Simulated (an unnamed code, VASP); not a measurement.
**CaH2S2: VASP beside the unnamed code**

One calculation is typed for both programs; each brings its own data sets. How far apart do they land? The cell is generated by rule, not measured, and may not be a known phase. The cell is taken from a series of runs on this material, whose earlier steps may have relaxed, scaled, displaced or heated it; both programs get it as it stands.

Method: plane waves, with VASP 6.6.1 beside it; PBE, in the unnamed code.

The structure was built from a prototype and need not be the compound's stable phase.

## 1. Starting point

It takes space group P-3m1 (No. 164, trigonal). The conventional cell has a = 4.402 Å, b = 4.402 Å, c = 6.175 Å, α = 90.00°, β = 90.00°, γ = 120.00°. Nearest to Ca lie 6 S at 2.86 Å. Nearest to H lie 1 S at 1.35 Å. S has 1 H at 1.35 Å and 3 Ca at 2.86 Å nearest. Farther neighbours and most contacts between anions are not listed.

## 2. The unnamed code: zone-centre phonons, PBE

Unnamed-code runs on norm-conserving files, of PseudoDojo where its log says so.

Second derivatives magnify differences that forces hide, and they need a tight electronic threshold.

Input file input.yaml:

```yaml
crystal:
  lattice:
    - [4.4020978823, 0.0, 0.0]
    - [-2.2010489382, 3.8123285977, 0.0]
    - [0.0, 0.0, 6.17535167]
  atoms:
    - { symbol: Ca, position: [0.0, 0.0, 0.0] }
    - { symbol: H, position: [0.3333333333, 0.6666666667, 0.5675188658] }
    - { symbol: H, position: [0.6666666667, 0.3333333333, 0.4324811342] }
    - { symbol: S, position: [0.3333333333, 0.6666666667, 0.7862096962] }
    - { symbol: S, position: [0.6666666667, 0.3333333333, 0.2137903038] }
kpoints:
  mp_grid: { grid: [6, 6, 4] }
hamiltonian:
  xc: pbe
  pseudopotentials: { kind: nc, accuracy: standard }
scf:
  occupations: { method: fixed }
output:
  eigenvalues: true
basis:
  ecutwfc: 979.61
phonons:
  method: dfpt
  dielectric: true
  rigid_motions: translations
```

The run is started by

```
$ dft run input.yaml --threads 4 --pin off --max-ram 8192MiB --backend cpu --events-out ev --progress --plain --runs-dir out
```

Numbers of over 12 decimals in the logs are rounded to 6 here.

Output:

```text
Engine: dft, x86_64-unknown-linux-gnu
Pseudopotentials: kind: nc
Pseudopotential: Ca, nc, valence charge 10, recommended cutoff 925.187132 eV (normal), Ca.nc.paw (PseudoDojo's, or run here from an input of PseudoDojo's; its table is named by hamiltonian.pseudopotentials.accuracy)
Pseudopotential: H, nc, valence charge 1, recommended cutoff 979.609905 eV (normal), H.nc.paw (PseudoDojo's, or run here from an input of PseudoDojo's; its table is named by hamiltonian.pseudopotentials.accuracy)
Pseudopotential: S, nc, valence charge 6, recommended cutoff 770 eV (normal), S.nc.paw (PseudoDojo's, or run here from an input of PseudoDojo's; its table is named by hamiltonian.pseudopotentials.accuracy)
Functional definition: PBE
  parameter kappa = 0.804
  parameter beta = 0.066725
  exchange = pbe_x(kappa = kappa, mu = beta*pi^2/3)
  correlation = pbe_c(beta = beta)
Crystal: 5 atoms, lattice volume = 103.636 Å³
Basis set: ecut = 979.61 eV, 7243 PW (Γ), exchange–correlation on 90×90×128 points (8 copies of the dense FFT grid, shifted against one another)
Bands: 17, of which v1, the nominal top of the filled ones, is band 12 counted from 1 (11 counted from 0)
Symmetry: 12 space group operations
k-points: 47 of 144 (irreducible under 2 space group operations, time reversal used)
Non-local potential: Ca, projectors of the file, l = 0: 2, l = 1: 2, l = 2: 2
Non-local potential: H, projectors of the file, l = 0: 2, l = 1: 1
Non-local potential: S, projectors of the file, l = 0: 2, l = 1: 2, l = 2: 2
Initial density: superposition of atomic densities (chi_scale 0.1, normalization cell, long waves kept (reshape's long-wave potential 0.05 eV rms))
Initial wavefunctions: pseudopotential atomic-orbital guess
Functional: x = pbe(κ = 0.804, μ = 0.219515), c = pbe(β = 0.066725)
SCF iter   1: F=—  HF=-1690.053886 eV  |F-HF|=—  |Δ(HF+E_count)|=         —  Δρ=4.96e-2  dr2=4.62e0  ethr=3.10e-3  ⟨swp⟩=10.5  Hψ=6685  notcnv=0  defer=129
preconditioner: auto → Resta (q_TF=auto, 2.138 Å⁻¹)  ε∞=3.9  [insulator: Δε(μ)=2.643 eV  Ē_g=8.618 eV  n_scr=22 (ndim 8)  ℏωp=14.6 eV  f_vac=0.008  ε∞_Penn≈3.9]
SCF iter   2: F=—  HF=-1688.869433 eV  |F-HF|=—  |Δ(HF+E_count)|=    1.18e0  Δρ=2.41e-2  dr2=1.01e0  ethr=3.10e-3  ⟨swp⟩=6.1  Hψ=2744  notcnv=0  defer=119
SCF iter   3: F=—  HF=-1688.571089 eV  |F-HF|=—  |Δ(HF+E_count)|=   2.98e-1  Δρ=5.76e-3  dr2=6.21e-2  ethr=3.10e-3  ⟨swp⟩=6.1  Hψ=2207  notcnv=0  defer=129
SCF iter   4: F=—  HF=-1688.575306 eV  |F-HF|=—  |Δ(HF+E_count)|=   4.22e-3  Δρ=1.65e-3  dr2=3.68e-3  ethr=2.59e-4  ⟨swp⟩=5.1  Hψ=1703  notcnv=0  defer=140
SCF iter   5: F=—  HF=-1688.580108 eV  |F-HF|=—  |Δ(HF+E_count)|=   4.80e-3  Δρ=4.63e-4  dr2=2.76e-4  ethr=1.54e-5  ⟨swp⟩=4.0  Hψ=1491  notcnv=0  defer=141
SCF iter   6: F=—  HF=-1688.580986 eV  |F-HF|=—  |Δ(HF+E_count)|=   8.78e-4  Δρ=9.40e-5  dr2=1.73e-5  ethr=1.15e-6  ⟨swp⟩=3.8  Hψ=1363  notcnv=0  defer=141
SCF iter   7: F=—  HF=-1688.581073 eV  |F-HF|=—  |Δ(HF+E_count)|=   8.71e-5  Δρ=3.60e-5  dr2=1.78e-6  ethr=7.20e-8  ⟨swp⟩=3.2  Hψ=1699  notcnv=0  defer=140
SCF iter   8: F=—  HF=-1688.581077 eV  |F-HF|=—  |Δ(HF+E_count)|=   4.54e-6  Δρ=8.27e-6  dr2=1.35e-7  ethr=7.43e-9  ⟨swp⟩=2.0  Hψ=1323  notcnv=0  defer=138
SCF iter   9: F=—  HF=-1688.581078 eV  |F-HF|=—  |Δ(HF+E_count)|=   3.36e-7  Δρ=2.21e-6  dr2=8.35e-9  ethr=5.63e-10  ⟨swp⟩=2.4  Hψ=1291  notcnv=0  defer=138
SCF iter  10: F=—  HF=-1688.581078 eV  |F-HF|=—  |Δ(HF+E_count)|=   1.65e-8  Δρ=7.17e-7  dr2=8.95e-10  ethr=3.48e-11  ⟨swp⟩=2.7  Hψ=1349  notcnv=0  defer=138
SCF iter  11: F=-1688.581078 eV  HF=-1688.581078 eV  |F-HF|=1.41e-10  |Δ(HF+E_count)|=   1.61e-9  Δρ=1.71e-7  dr2=3.15e-11  ethr=1.00e-12  ⟨swp⟩=24.7  Hψ=10497  notcnv=0
SCF 1 converged in 11 iterations: F = -1688.581078 eV  dr2 = 3.15e-11
DFPT response loops at Γ: preconditioner auto → Resta (q_TF=auto, 2.138 Å⁻¹)  ε∞=4.1 (no band partly filled); β = 1.00, the filter's whole step (`scf.mixing.beta` (0.50) is not read by the response loops at its default; to damp them type it under 1.00, their step now; it binds the ground state too); Broyden in place of MSR1
── the response to a field inside a basis, on 6×6×4 k-points: an SCF that follows is theirs, and a resumed run solves both again ──
Bands: 13, of which v1, the nominal top of the filled ones, is band 12 counted from 1 (11 counted from 0)
k-points: 42 of 144 (irreducible under 4 space group operations)
Initial density: handed on by an earlier stage of this run
Initial wavefunctions: pseudopotential atomic-orbital guess (no wavefunctions were taken with the density)
Eigensolver: Dense (42 Hₖ)
SCF iter   1: F=—  HF=-1688.577597 eV  |F-HF|=—  |Δ(HF+E_count)|=         —  Δρ=5.39e-5  dr2=3.88e-7  ethr=1.00e-1
preconditioner: auto → Resta (q_TF=auto, 2.138 Å⁻¹)  ε∞=3.9  [insulator: Δε(μ)=3.722 eV  Ē_g=8.629 eV  n_scr=22 (ndim 8)  ℏωp=14.6 eV  f_vac=0.061  ε∞_Penn≈3.9]
SCF iter   2: F=—  HF=-1688.577599 eV  |F-HF|=—  |Δ(HF+E_count)|=   1.56e-6  Δρ=2.82e-5  dr2=1.10e-7  ethr=1.62e-9
SCF iter   3: F=-1688.577600 eV  HF=-1688.577600 eV  |F-HF|=1.08e-9  |Δ(HF+E_count)|=   6.10e-7  Δρ=9.19e-7  dr2=8.91e-10  ethr=4.60e-10
SCF 1 converged in 3 iterations: F = -1688.577600 eV  dr2 = 8.91e-10
DFPT response loops at Γ: preconditioner auto → Resta (q_TF=auto, 2.138 Å⁻¹)  ε∞=4.0 (no band partly filled); β = 1.00, the filter's whole step (`scf.mixing.beta` (0.50) is not read by the response loops at its default; to damp them type it under 1.00, their step now; it binds the ground state too); Broyden in place of MSR1
SCF converged after 11 iterations
Free energy (F): -1688.581078 eV
Harris-Foulkes:  -1688.581078 eV  (|F-HF|=1.41e-10)
Internal energy: -1688.581078 eV  (E = F + TS)
E sigma→0 (E₀):  -1688.581078 eV
Fermi energy:    1.935933 eV
--- Per-component energies (eV) ---
  E_band       = -225.540592
  E_kinetic    = 600.725341
  E_local      = -1543.133533  (includes V_loc(G=0)·N_el)
  E_nonlocal   = 166.773796
  E_hartree    = 464.696958
  E_xc         = -390.251272
  E_vxc        = -379.300184  (∫ρ·V_xc dr)
  E_ewald      = -987.392368
  E_smearing   = -0.000000  (= −TS)
  E_closure    = 0.000000  (closes the sum)
  Σ components = -1688.581078   (vs F -1688.581078, Δ=0.00e0)
--- Band table (eV; the first three rows and the last of 47) ---
  k-point 0: bands = [... 8 lower, 0.8157, 0.8157, 1.9359, 1.9359, 5.7624, 6.1332, 6.5645, 6.9925, ... 1 higher]
  k-point 1: bands = [... 8 lower, 0.8516, 0.8516, 1.8798, 1.8798, 6.0025, 6.2961, 6.9414, 6.9414, ... 1 higher]
  k-point 2: bands = [... 8 lower, 0.8914, 0.8914, 1.8202, 1.8202, 6.0090, 6.8398, 6.8918, 6.8918, ... 1 higher]
  k-point 46: bands = [... 8 lower, 0.2536, 0.8239, 0.8752, 1.3839, 6.1834, 6.6643, 7.3892, 7.8810, ... 1 higher]
--- Phonons (Γ-DFPT): 6 representative perturbations + reference, on 47 of 144 k-points (Σ response iterations 23) ---
  k mesh reduced under 2 symmetry operations, with k and −k counted as one. Each operation leaves every solved perturbation unchanged. A smaller set is not considered because the run solves the response to a homogeneous field
  ASR residual: 2.512e-4 → 0.000e0 eV/Å²; symmetrization residual: 1.682e-6 eV/Å²
  ASR residual per site (eV/Å²): 2.51e-4 4.11e-5 4.11e-5 4.94e-5 4.94e-5
  Γ frequencies (cm⁻¹): 0.00 0.00 0.00 144.80 144.80 193.67 201.05 201.05 222.33 285.88 285.88 449.40 449.40 2605.82 2610.42
  ε∞ (high-frequency dielectric tensor):
        3.417623     0.000000     0.000000
        0.000000     3.417623    -0.000000
        0.000000    -0.000000     3.043036
  ε⁰ (static dielectric tensor: ions relaxed, cell fixed):
        5.969122     0.000000     0.000000
        0.000000     5.969122    -0.000000
        0.000000    -0.000000     4.082875
  ε⁰ − ε∞ (ionic part):
        2.551499     0.000000     0.000000
        0.000000     2.551499    -0.000000
        0.000000    -0.000000     1.039839
  softest optical mode at Γ: 144.80 cm⁻¹; the repairs (sum rule, projections) moved no ω² at Γ by more than (4.23 cm⁻¹)²
  Born effective charges Z* (e; rows j = field, columns β = displacement):
    site 0:
         2.46715    0.00000    0.00000
         0.00000    2.46715   -0.00000
         0.00000   -0.00000    1.63567
    site 1:
         0.05626    0.00000   -0.00000
        -0.00000    0.05626    0.00000
        -0.00000    0.00000    0.14407
    site 2:
         0.05626    0.00000   -0.00000
        -0.00000    0.05626    0.00000
        -0.00000    0.00000    0.14407
    site 3:
        -1.28984   -0.00000   -0.00000
        -0.00000   -1.28984    0.00000
        -0.00000    0.00000   -0.96191
    site 4:
        -1.28984    0.00000   -0.00000
         0.00000   -1.28984    0.00000
        -0.00000    0.00000   -0.96191
  Z* charge neutrality: 1.968e-4 e pre-enforcement
  solved inside a basis spanned on kpoints, on 6×6×4 k-points, its susceptibility summed on 10×10×6: ε∞ is read to err by 7.8e-3, Z* by 1.1e-2 e (field_mesh: kpoints solves on kpoints); Z* is corrected for what the basis lacks
  optical modes at Γ without the LO–TO term, one row a degenerate level:
      ω (cm⁻¹)  modes    IR ((D/Å)²/amu)
[...]
optical modes at Γ + LO–TO along q̂ = [1.0000, 0.0000, 0.0000]:
      ω (cm⁻¹)  modes    IR ((D/Å)²/amu)
[...]
optical modes at Γ + LO–TO along q̂ = [0.0000, 1.0000, 0.0000]:
      ω (cm⁻¹)  modes    IR ((D/Å)²/amu)
[...]
optical modes at Γ + LO–TO along q̂ = [0.0000, 0.0000, 1.0000]:
      ω (cm⁻¹)  modes    IR ((D/Å)²/amu)
        144.80      2             0.0000
        193.67      1             0.0000
        201.05      2             8.0027
        257.36      1             2.4812
        285.88      2             4.0837
        449.40      2             0.0000
       2605.82      1             0.0000
       2612.16      1             1.3407
```

Wall time 80 s (4 threads of Intel Xeon 6975P-C (Granite Rapids), shared host); peak memory 1.7 GiB.

Reading the cycles: dr2 is the Hartree energy of the density residual (eV), the measure of convergence; HF is the Harris–Foulkes estimate of the energy, which meets the free energy F at convergence.

(Part 1 of 3 ends here.)

[Lines on the potential files, build, host, timing and source positions are cut from VASP's logs without a mark.]

[Logs are printed without paths, hosts, clocks, repeated set-up lines and the standing remarks that a program may print on its own settings, such as how far it seeks lower states.]

[Hosts, paths, dates, database ids (printed as entryN), source tags and the programs' standing remarks are cut or masked in the printed files.]

[VASP runs that did not converge can be left out without a line of their own.]
